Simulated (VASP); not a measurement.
These are PBE GGA, VASP's PBE PAW potentials (set 64) (plane waves; VASP) values and carry that method's errors.

Input for VASP

KPOINTS:
```
Automatic mesh
0
Gamma
3 3 4
0 0 0
```

File POSCAR:
```
CdSiP2
1.0
 -2.7209320000   2.7209320000   5.3621230000
  2.7209320000  -2.7209320000   5.3621230000
  2.7209320000   2.7209320000  -5.3621230000
Cd Si P
2 2 4
Cartesian
  0.0196124779   2.7429661073   2.7637883336
 -0.0249182953  -0.0427458417  -0.0020483310
  2.6997277769  -0.0586279218   2.6740639295
  0.0194628266   0.0893690115   5.3071129801
  1.3806308271   1.3754284051  -1.2796652918
  1.3650290030   1.3173310650   4.0980829346
  4.0626970344   1.3169882276   1.2482754238
 -1.3594456505   1.4220869470   6.6388820212
```

### INCAR
```
ALGO=Normal
EDIFF=1E-6
ENCUT=300
GGA=PE
ISIF=2
ISMEAR=-1
LASPH=T
LCHARG=F
LMAXMIX=4
LREAL=F
LWAVE=F
NELM=100
PREC=Accurate
SIGMA=0.1
SYSTEM=CdSiP2
```

POTCAR, in this order: Cd Si P (PBE.64 set). Program: vasp_std.

The resulting files:

File OUTCAR:
```
 ion  position               nearest neighbor table
   1  0.762  0.261  0.508-   5 2.33   6 2.37   8 2.44   7 2.51   2 3.73
   2  0.992  0.995  0.988-   8 2.27   6 2.28   7 2.29   5 2.37   1 3.73
   3  0.239  0.745  0.485-   8 2.30   5 2.37   6 2.39   7 2.40
   4  0.511  0.498  0.020-   6 2.19   5 2.33   8 2.33   7 2.38
   5  0.133  0.134  0.506-   4 2.33   1 2.33   3 2.37   2 2.37
   6  0.624  0.633  0.493-   4 2.19   2 2.28   1 2.37   3 2.39
   7  0.358  0.863  0.989-   2 2.29   4 2.38   3 2.40   1 2.51
   8  0.880  0.369  0.012-   2 2.27   3 2.30   4 2.33   1 2.44
  LATTYP: Found a body centered tetragonal cell.
 ALAT       =     5.4418640000
 C/A-ratio  =     1.9706934977
 Subroutine PRICEL returns:
 Original cell was already a primitive cell.
 Subroutine GETGRP returns: Found  1 space group operations
The static configuration has the point symmetry C_1 .
The dynamic configuration has the point symmetry C_1 .
 Subroutine INISYM returns: Found  1 space group operations
 Subroutine IBZKPT returns following result:
 Found     19 irreducible k-points:

 Following reciprocal coordinates:
            Coordinates               Weight
  0.000000  0.000000  0.000000      1.000000
  0.333333 -0.000000  0.000000      2.000000
 -0.000000  0.333333  0.000000      2.000000
  0.333333  0.333333  0.000000      2.000000
 -0.333333  0.333333  0.000000      2.000000
  0.000000  0.000000  0.250000      2.000000
  0.333333 -0.000000  0.250000      2.000000
 -0.333333  0.000000  0.250000      2.000000
 -0.000000  0.333333  0.250000      2.000000
  0.333333  0.333333  0.250000      2.000000
 -0.333333  0.333333  0.250000      2.000000
  0.000000 -0.333333  0.250000      2.000000
  0.333333 -0.333333  0.250000      2.000000
 -0.333333 -0.333333  0.250000      2.000000
  0.000000  0.000000  0.500000      1.000000
  0.333333  0.000000  0.500000      2.000000
  0.000000  0.333333  0.500000      2.000000
...
```

**OSZICAR**
```
       N       E                     dE             d eps       ncg     rms          rms(c)
DAV:   1     0.203471359745E+03    0.20347E+03   -0.17888E+04  1186   0.968E+02
DAV:   2    -0.230973719517E+02   -0.22657E+03   -0.22156E+03  1342   0.256E+02
DAV:   3    -0.347417956876E+02   -0.11644E+02   -0.11587E+02  1452   0.570E+01
DAV:   4    -0.349044106898E+02   -0.16262E+00   -0.16248E+00  1402   0.687E+00
DAV:   5    -0.349081055260E+02   -0.36948E-02   -0.36941E-02  1469   0.905E-01    0.178E+01
DAV:   6    -0.334790746632E+02    0.14290E+01   -0.37593E+00  1393   0.224E+01    0.128E+01
DAV:   7    -0.333742502539E+02    0.10482E+00   -0.19347E+00  1395   0.713E+00    0.458E+00
DAV:   8    -0.333583818250E+02    0.15868E-01   -0.21470E-01  1388   0.495E+00    0.121E+00
DAV:   9    -0.333577248430E+02    0.65698E-03   -0.23763E-02  1430   0.191E+00    0.309E-01
DAV:  10    -0.333576865980E+02    0.38245E-04   -0.27975E-03  1395   0.401E-01    0.908E-02
DAV:  11    -0.333578220972E+02   -0.13550E-03   -0.95437E-04  1430   0.270E-01    0.667E-02
DAV:  12    -0.333578138315E+02    0.82657E-05   -0.25159E-04  1381   0.179E-01    0.401E-02
DAV:  13    -0.333578350511E+02   -0.21220E-04   -0.35831E-05  1416   0.599E-02    0.186E-02
DAV:  14    -0.333578336220E+02    0.14291E-05   -0.11389E-05  1417   0.425E-02    0.493E-03
DAV:  15    -0.333578338647E+02   -0.24278E-06   -0.33100E-06  1170   0.137E-02
   1 F= -.33357834E+02 E0= -.33357579E+02  d E =-.509894E-03
```

OUTCAR:
```
------------------------ aborting loop because EDIFF is reached ----------------------------------------
  FORCE on cell =-STRESS in cart. coord.  units (eV):
  Direction    XX          YY          ZZ          XY          YZ          ZX
  --------------------------------------------------------------------------------------
  Total       10.7014211     10.6504854      9.1938101     -1.1954297      0.2410066     -0.0461778
  in kB      107.9741751    107.4602497     92.7628263    -12.0615323      2.4316852     -0.4659203
  external PRESSURE =     102.7324170 kB  Pullay stress =       0.0000000 kB
  volume of cell :      158.79
      direct lattice vectors                 reciprocal lattice vectors
    -2.720932000  2.720932000  5.362123000     0.000000000  0.183760564  0.093246649
     2.720932000 -2.720932000  5.362123000     0.183760564  0.000000000  0.093246649
     2.720932000  2.720932000 -5.362123000     0.183760564  0.183760564  0.000000000
  FREE ENERGIE OF THE ION-ELECTRON SYSTEM (eV)
  ---------------------------------------------------
  free  energy   TOTEN  =       -33.3578338647 eV

  energy  without entropy=      -33.3573239708  energy(sigma->0) =      -33.35757892
```
(Selected blocks of OUTCAR.)

At this cut-off the stress carries a Pulay error, which pulls relaxed volumes low.

The structure was generated: CdSiP2 was put into an ordered model structure, which need not be its known phase. The cell was not relaxed at this level, atoms are displaced from their ideal sites. The k-mesh is coarse (spacing up to 0.43 per Å, 2π included), so the numbers may not be converged in it.
